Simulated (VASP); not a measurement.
Method: PBEsol GGA, VASP's PBE PAW potentials (set 64) (plane waves; VASP 6.6.1).

VASP input:

File POSCAR:
```
SnS2
1
    3.6495084759     0.0000000000     0.0000000000
   -1.8247542380     3.1605665813     0.0000000000
    0.0000000000     0.0000000000    12.0728592004
Sn S
2 4
Direct
  0.3333330000   0.6666670000   0.6250193477
  0.6666670000   0.3333330000   0.1250193477
  0.6666670000   0.3333330000   0.7471690451
  0.3333330000   0.6666670000   0.2471690451
  0.0000000000   0.0000000000   0.0028116071
  0.0000000000   0.0000000000   0.5028116071
```

**KPOINTS**
```
K-points
0
G
  8 8 2
0 0 0
```

### INCAR
```
SYSTEM = SnS2
PREC = Accurate
ENCUT = 400
EDIFF = 1E-7
NELM = 100
ALGO = Normal
LREAL = .FALSE.
LASPH = .TRUE.
ISMEAR = -5
GGA = PS
LMAXMIX = 4
LWAVE = .FALSE.
LCHARG = .TRUE.
LORBIT = 11
NEDOS = 601
ISIF = 2
LEFG = .TRUE.
```

POTCAR, in this order: Sn_d S (PBE.64 set). Program: vasp_std.

The run wrote:

**OSZICAR**
```
       N       E                     dE             d eps       ncg     rms          rms(c)
DAV:   1     0.473045208431E+03    0.47305E+03   -0.21043E+04  1268   0.174E+03
DAV:   2     0.419087115362E+02   -0.43114E+03   -0.42198E+03  1300   0.476E+02
DAV:   3    -0.260462432499E+02   -0.67955E+02   -0.67045E+02  1534   0.170E+02
DAV:   4    -0.293501864993E+02   -0.33039E+01   -0.32825E+01  1494   0.405E+01
DAV:   5    -0.294556451248E+02   -0.10546E+00   -0.10541E+00  1798   0.726E+00    0.120E+01
DAV:   6    -0.286134112179E+02    0.84223E+00   -0.18132E+00  1761   0.132E+01    0.828E+00
DAV:   7    -0.285583071858E+02    0.55104E-01   -0.75486E-01  1668   0.540E+00    0.110E+00
DAV:   8    -0.285404951082E+02    0.17812E-01   -0.12194E-01  1752   0.309E+00    0.938E-01
DAV:   9    -0.285407574627E+02   -0.26235E-03   -0.65351E-03  1579   0.460E-01    0.257E-01
DAV:  10    -0.285407535771E+02    0.38856E-05   -0.87920E-04  1823   0.273E-01    0.174E-01
DAV:  11    -0.285407909510E+02   -0.37374E-04   -0.24741E-04  1526   0.912E-02    0.341E-02
DAV:  12    -0.285407951517E+02   -0.42007E-05   -0.12748E-05  1668   0.229E-02    0.147E-02
DAV:  13    -0.285407972964E+02   -0.21447E-05   -0.80677E-06  1700   0.212E-02    0.663E-03
DAV:  14    -0.285407974832E+02   -0.18674E-06   -0.52623E-07  1346   0.553E-03    0.513E-03
DAV:  15    -0.285407976327E+02   -0.14956E-06   -0.10717E-07  1005   0.225E-03    0.395E-03
DAV:  16    -0.285407976890E+02   -0.56246E-07   -0.97624E-08  1005   0.177E-03
   1 F= -.28540798E+02 E0= -.28540798E+02  d E =0.000000E+00
```

### OUTCAR
```
------------------------ aborting loop because EDIFF is reached ----------------------------------------
  FORCE on cell =-STRESS in cart. coord.  units (eV):
  Direction    XX          YY          ZZ          XY          YZ          ZX
  --------------------------------------------------------------------------------------
  Total        0.0173991      0.0173991     -0.0255154     -0.0000000      0.0000000      0.0000000
  in kB        0.2001838      0.2001838     -0.2935643     -0.0000000      0.0000000      0.0000000
  external PRESSURE =       0.0356011 kB  Pullay stress =       0.0000000 kB
  volume of cell :      139.25
      direct lattice vectors                 reciprocal lattice vectors
     3.649508476  0.000000000  0.000000000     0.274009502  0.158199483  0.000000000
    -1.824754238  3.160566581  0.000000000     0.000000000  0.316398967  0.000000000
     0.000000000  0.000000000 12.072859200     0.000000000  0.000000000  0.082830420
  FREE ENERGIE OF THE ION-ELECTRON SYSTEM (eV)
  ---------------------------------------------------
  free  energy   TOTEN  =       -28.5407976890 eV

  energy  without entropy=      -28.5407976890  energy(sigma->0) =      -28.54079769

 total charge

# of ion       s       p       d       tot
------------------------------------------
    1        1.021   1.057  10.148  12.226
    2        1.021   1.057  10.148  12.226
    3        1.360   2.313   0.000   3.673
    4        1.360   2.313   0.000   3.673
    5        1.360   2.313   0.000   3.673
    6        1.360   2.313   0.000   3.673
--------------------------------------------------
tot          7.483  11.365  20.296  39.144
```
(Selected blocks of OUTCAR.)

Without a dispersion term in the relaxation, distances and binding between the weakly bound layers, chains or molecules are unreliable, and so is what depends on them.

The structure comes from a computed database's SnS2 entry (P6_3mc); how it stands against other phases isn't given here. It was relaxed first.
